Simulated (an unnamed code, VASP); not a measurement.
# MoSe (linear Mo-Se chain) in two plane-wave programs, part 2 of 2

Aim: how closely do two programs agree when they are given the same cell, functional and k mesh? The structure shown is the end of the unnamed-code relaxation below.

VASP 6.6.1 and the unnamed code.

So far: Set-up; the unnamed code: relaxation, PBE; VASP: single point, PBE.

### Step 3. VASP: single point, PBE (continued)

Level of this step: PBE, spin-polarised from a ferromagnetic start; plane waves and PAW (Mo_sv, Se) (VASP).

Numbers of over 12 decimals in the logs are rounded to 6 here.

Parts of OUTCAR (step 3):

```text
ion  position               nearest neighbor table
   1  0.500  0.500  0.000-   2 2.41   2 2.41
   2  0.500  0.500  0.500-   1 2.41   1 2.41

  LATTYP: Found a simple tetragonal cell.
 ALAT       =     7.5000000000
 C/A-ratio  =     0.6432738260

 Subroutine GETGRP returns: Found 16 space group operations
 (whereof 16 operations were pure point group operations)

The static configuration has the point symmetry D_4h.

 Found      9 irreducible k-points:

   k-points           NKPTS =      9   k-points in BZ     NKDIM =      9   number of bands    NBANDS=     19

   dimension x,y,z NGX =    56 NGY =   56 NGZ =   36
   dimension x,y,z NGXF=   112 NGYF=  112 NGZF=   72

   ENCUT  =  500.0 eV  36.75 Ry    6.06 a.u.  13.67 13.67  8.80*2*pi/ulx,y,z

   NELECT =      20.0000    total number of electrons

 k-points in reciprocal lattice and weights: Automatic mesh
   0.00000000  0.00000000  0.00000000       0.062
   0.00000000  0.00000000  0.06250000       0.125
   0.00000000  0.00000000  0.12500000       0.125
   0.00000000  0.00000000  0.18750000       0.125
   0.00000000  0.00000000  0.25000000       0.125
   0.00000000  0.00000000  0.31250000       0.125
   0.00000000  0.00000000  0.37500000       0.125
   0.00000000  0.00000000  0.43750000       0.125
   0.00000000  0.00000000  0.50000000       0.062

 average (electrostatic) potential at core
       1 -84.3442       2 -60.9036

 E-fermi :  -2.7240

 spin component 1
 k-point     1 :       0.0000    0.0000    0.0000
  band No.  band energies     occupation
    ...
      9      -4.2323      1.00000
     10      -4.2323      1.00000
     11      -4.0212      1.00000
     12      -3.9929      1.00000
     13      -3.9835      1.00000
     14      -0.6219      0.00000
     15       1.4934      0.00000
     16       1.9076      0.00000
     17       1.9076      0.00000
     18       2.3087      0.00000
    ...

 k-point     2 :       0.0000    0.0000    0.0625
  band No.  band energies     occupation
    ...
      9      -4.0001      1.00000
     10      -4.0001      1.00000
     11      -3.9916      1.00000
     12      -3.9823      1.00000
     13      -3.9576      1.00000
     14      -0.4276      0.00000
     15       1.5477      0.00000
     16       1.8931      0.00000
     17       1.8931      0.00000
     18       2.3299      0.00000
    ...

 k-point     3 :       0.0000    0.0000    0.1250
  band No.  band energies     occupation
    ...
      9      -3.9876      1.00000
     10      -3.9787      1.00000
     11      -3.8619      1.00000
     12      -3.6068      1.00000
     13      -3.6068      1.00000
     14       0.0445      0.00000
     15       1.7394      0.00000
     16       1.8423      0.00000
     17       1.8423      0.00000
     18       2.3934      0.00000
    ...

 k-point     4 :       0.0000    0.0000    0.1875
  band No.  band energies     occupation
    ...
      9      -3.9817      1.00000
     10      -3.9733      1.00000
     11      -3.7895      1.00000
     12      -3.1738      0.99988
     13      -3.1738      0.99988
     14       0.5555      0.00000
     15       1.7361      0.00000
     16       1.7361      0.00000
     17       2.1555      0.00000
     18       2.4993      0.00000
    ...

 k-point     5 :       0.0000    0.0000    0.2500
  band No.  band energies     occupation
    ...
      7      -5.6397      1.00000
      8      -5.6397      1.00000
      9      -3.9748      1.00000
     10      -3.9670      1.00000
     11      -3.7357      1.00000
     12      -2.7240      0.49998
     13      -2.7240      0.49998
     14       0.9336      0.00000
     15       1.5555      0.00000
     16       1.5555      0.00000
    ...

 k-point     6 :       0.0000    0.0000    0.3125
  band No.  band energies     occupation
    ...
      7      -5.8158      1.00000
      8      -5.8158      1.00000
      9      -3.9678      1.00000
     10      -3.9606      1.00000
     11      -3.6939      1.00000
     12      -2.2765      0.00013
     13      -2.2765      0.00013
     14       1.1984      0.00000
     15       1.3013      0.00000
     16       1.3013      0.00000
    ...

  Total       -0.0238032     -0.0238032      0.0430528      0.0000000      0.0000000      0.0000000
  in kB       -0.1405291     -0.1405291      0.2541748      0.0000000      0.0000000      0.0000000
  external PRESSURE =      -0.0089611 kB  Pullay stress =       0.0000000 kB

  energy-cutoff  :      500.00
  volume of cell :      271.38
      direct lattice vectors                 reciprocal lattice vectors
     7.500000000  0.000000000  0.000000000     0.133333333  0.000000000  0.000000000
     0.000000000  7.500000000  0.000000000     0.000000000  0.133333333  0.000000000
     0.000000000  0.000000000  4.824553695     0.000000000  0.000000000  0.207273058

 POSITION                                       TOTAL-FORCE (eV/Angst)
 -----------------------------------------------------------------------------------
      3.75000      3.75000      0.00000         0.000000      0.000000      0.000000
      3.75000      3.75000      2.41228         0.000000      0.000000      0.000000
 -----------------------------------------------------------------------------------
    total drift:                                0.000000      0.000000      0.000000

  FREE ENERGIE OF THE ION-ELECTRON SYSTEM (eV)
  ---------------------------------------------------
  free  energy   TOTEN  =       -11.2004598606 eV

  energy  without entropy=      -11.1917620994  energy(sigma->0) =      -11.19611098

 total charge
# of ion       s       p       d       tot
------------------------------------------
    1        2.269   6.059   3.852  12.180
    2        1.448   2.411   0.033   3.891
--------------------------------------------------
tot          3.717   8.469   3.884  16.071

 magnetization (x)
# of ion       s       p       d       tot
------------------------------------------
    1        0.146   0.025   3.044   3.214
    2       -0.010  -0.152   0.025  -0.137
--------------------------------------------------
tot          0.136  -0.127   3.069   3.077

[... 6 further parts left out ...]
```

The cell holds one magnetic atom, so no antiferromagnetic order fits into it.

### Step 4. Side by side

Known differences besides the potentials themselves: VASP starts from the moments at which the unnamed code ended; the data sets hold 30 valence electrons in the unnamed code (on its default PAW (the set named soft_2) files) and 20 in VASP; the cutoff is 420 eV in the unnamed code and 500 eV in VASP; the unnamed code's pressure holds a Pulay correction, VASP's none; site moments are counted in spheres of each program's own size. Total energies have different zeros and are not compared.

The two programs side by side:

| quantity | unnamed code | VASP | difference |
| --- | --- | --- | --- |
| pressure (GPa) | -0.02 | 0.00 | -0.01 |
| total moment (μB) | 4.00 | 4.00 | 0.00 |
| moment on Mo1 (μB) | 2.47 | 3.21 | -0.74 |
| moment on Se2 (μB) | -0.12 | -0.14 | +0.02 |

### Step 5. Outcome

```json
{
  "difference in total moment (single point, PBE)": "-1.0e-5 μB"
}
```

In words: The difference in total moment is -1.0e-5 μB (single point, PBE). The data sets hold unlike numbers of valence electrons (30 in the unnamed code and 20 in VASP), so part of the differences may come from the potentials. How closely two codes agree says nothing of how well the functional describes the real material.

Wall times of the underlying runs (PBE, spin-polarised, MoSe, 2 atoms, k-mesh 1×1×16), on shared hosts:

| program | run | cutoff | hardware | wall time |
| --- | --- | --- | --- | --- |
| VASP | SCF | 500 eV | 1 MPI rank of Intel Xeon Platinum 8375C at 2.90GHz (Ice Lake) | not given |
| unnamed code | cell relaxation | 420 eV | 4 threads of Arm Neoverse V2 | 7.7 s |

[Lines on the potential files, build, host, timing and source positions are cut from VASP's logs without a mark.]

[Logs are printed without paths, hosts, clocks, repeated set-up lines and the standing remarks that a program may print on its own settings, such as how far it seeks lower states.]

[Hosts, paths, dates, database ids (printed as entryN), source tags and the programs' standing remarks are cut or masked in the printed files.]

[VASP runs that did not converge can be left out without a line of their own.]
